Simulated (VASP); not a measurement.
A convergence study with VASP on W (bcc): one setting is varied, all else stays as given below, so the limit is that of these other settings.

```
CELL_PARAMETERS angstrom
     -1.58000     1.58000     1.58000
      1.58000    -1.58000     1.58000
      1.58000     1.58000    -1.58000
ATOMIC_POSITIONS crystal
  W  0.00000 0.00000 0.00000
```

Computed with PBEsol GGA, VASP's PBE PAW potentials (set 64) (plane waves; VASP 6.6.1). The tightest run used: 550 eV cut-off, 26×26×26 Γ-centred mesh, tetrahedra with Blöchl corrections, potentials W_sv.

Task: The settings run are 3×3×3 mesh; 4×4×4 mesh; 5×5×5 mesh; 6×6×6 mesh; 7×7×7 mesh; 8×8×8 mesh; 9×9×9 mesh; 10×10×10 mesh; 11×11×11 mesh; 12×12×12 mesh; 13×13×13 mesh; 14×14×14 mesh; 15×15×15 mesh; 16×16×16 mesh; 17×17×17 mesh; 18×18×18 mesh; 19×19×19 mesh; 20×20×20 mesh; 21×21×21 mesh; 22×22×22 mesh; 23×23×23 mesh; 24×24×24 mesh; 25×25×25 mesh; 26×26×26 mesh. From which on does the stress (every component) stay within 0.5 GPa of the tightest run?

Result: From 12×12×12 mesh on: it is off by 0.41 there and by no more than 0.5 in any finer run, while 11×11×11 mesh is off by 0.57.
```json
[
 {"setting": "3×3×3 mesh", "E (eV/atom)": "-13.4336", "pressure (GPa)": "7.24", "irreducible k-points": "4", "difference judged (GPa)": "8.24"},
 {"setting": "4×4×4 mesh", "E (eV/atom)": "-13.6697", "pressure (GPa)": "2.11", "irreducible k-points": "8", "difference judged (GPa)": "3.11"},
 {"setting": "5×5×5 mesh", "E (eV/atom)": "-13.8206", "pressure (GPa)": "-0.43", "irreducible k-points": "10", "difference judged (GPa)": "0.57"},
 {"setting": "6×6×6 mesh", "E (eV/atom)": "-13.7933", "pressure (GPa)": "-0.43", "irreducible k-points": "16", "difference judged (GPa)": "0.57"},
 {"setting": "7×7×7 mesh", "E (eV/atom)": "-13.7674", "pressure (GPa)": "0.38", "irreducible k-points": "20", "difference judged (GPa)": "1.38"},
 {"setting": "8×8×8 mesh", "E (eV/atom)": "-13.8010", "pressure (GPa)": "-0.27", "irreducible k-points": "29", "difference judged (GPa)": "0.74"},
 {"setting": "9×9×9 mesh", "E (eV/atom)": "-13.8042", "pressure (GPa)": "-0.33", "irreducible k-points": "35", "difference judged (GPa)": "0.68"},
 {"setting": "10×10×10 mesh", "E (eV/atom)": "-13.7982", "pressure (GPa)": "-0.40", "irreducible k-points": "47", "difference judged (GPa)": "0.60"},
 {"setting": "11×11×11 mesh", "E (eV/atom)": "-13.8006", "pressure (GPa)": "-0.44", "irreducible k-points": "56", "difference judged (GPa)": "0.57"},
 {"setting": "12×12×12 mesh", "E (eV/atom)": "-13.8050", "pressure (GPa)": "-0.59", "irreducible k-points": "72", "difference judged (GPa)": "0.41"},
 {"setting": "13×13×13 mesh", "E (eV/atom)": "-13.8049", "pressure (GPa)": "-0.70", "irreducible k-points": "84", "difference judged (GPa)": "0.30"},
 {"setting": "14×14×14 mesh", "E (eV/atom)": "-13.8024", "pressure (GPa)": "-0.66", "irreducible k-points": "104", "difference judged (GPa)": "0.34"},
 {"setting": "15×15×15 mesh", "E (eV/atom)": "-13.8043", "pressure (GPa)": "-0.75", "irreducible k-points": "120", "difference judged (GPa)": "0.25"},
 {"setting": "16×16×16 mesh", "E (eV/atom)": "-13.8046", "pressure (GPa)": "-0.84", "irreducible k-points": "145", "difference judged (GPa)": "0.16"},
 {"setting": "17×17×17 mesh", "E (eV/atom)": "-13.8041", "pressure (GPa)": "-0.85", "irreducible k-points": "165", "difference judged (GPa)": "0.15"},
 {"setting": "18×18×18 mesh", "E (eV/atom)": "-13.8049", "pressure (GPa)": "-0.86", "irreducible k-points": "195", "difference judged (GPa)": "0.14"},
 {"setting": "19×19×19 mesh", "E (eV/atom)": "-13.8051", "pressure (GPa)": "-0.91", "irreducible k-points": "220", "difference judged (GPa)": "0.10"},
 {"setting": "20×20×20 mesh", "E (eV/atom)": "-13.8048", "pressure (GPa)": "-0.92", "irreducible k-points": "256", "difference judged (GPa)": "0.08"},
 {"setting": "21×21×21 mesh", "E (eV/atom)": "-13.8045", "pressure (GPa)": "-0.91", "irreducible k-points": "286", "difference judged (GPa)": "0.10"},
 {"setting": "22×22×22 mesh", "E (eV/atom)": "-13.8049", "pressure (GPa)": "-0.94", "irreducible k-points": "328", "difference judged (GPa)": "0.07"},
 {"setting": "23×23×23 mesh", "E (eV/atom)": "-13.8051", "pressure (GPa)": "-0.97", "irreducible k-points": "364", "difference judged (GPa)": "0.03"},
 {"setting": "24×24×24 mesh", "E (eV/atom)": "-13.8049", "pressure (GPa)": "-0.97", "irreducible k-points": "413", "difference judged (GPa)": "0.04"},
 {"setting": "25×25×25 mesh", "E (eV/atom)": "-13.8049", "pressure (GPa)": "-0.97", "irreducible k-points": "455", "difference judged (GPa)": "0.03"},
 {"setting": "26×26×26 mesh", "E (eV/atom)": "-13.8050", "pressure (GPa)": "-1.00", "irreducible k-points": "511", "difference judged (GPa)": "0.00"}
]
```

The compound is W in the bcc structure. The cell was not relaxed at this level.
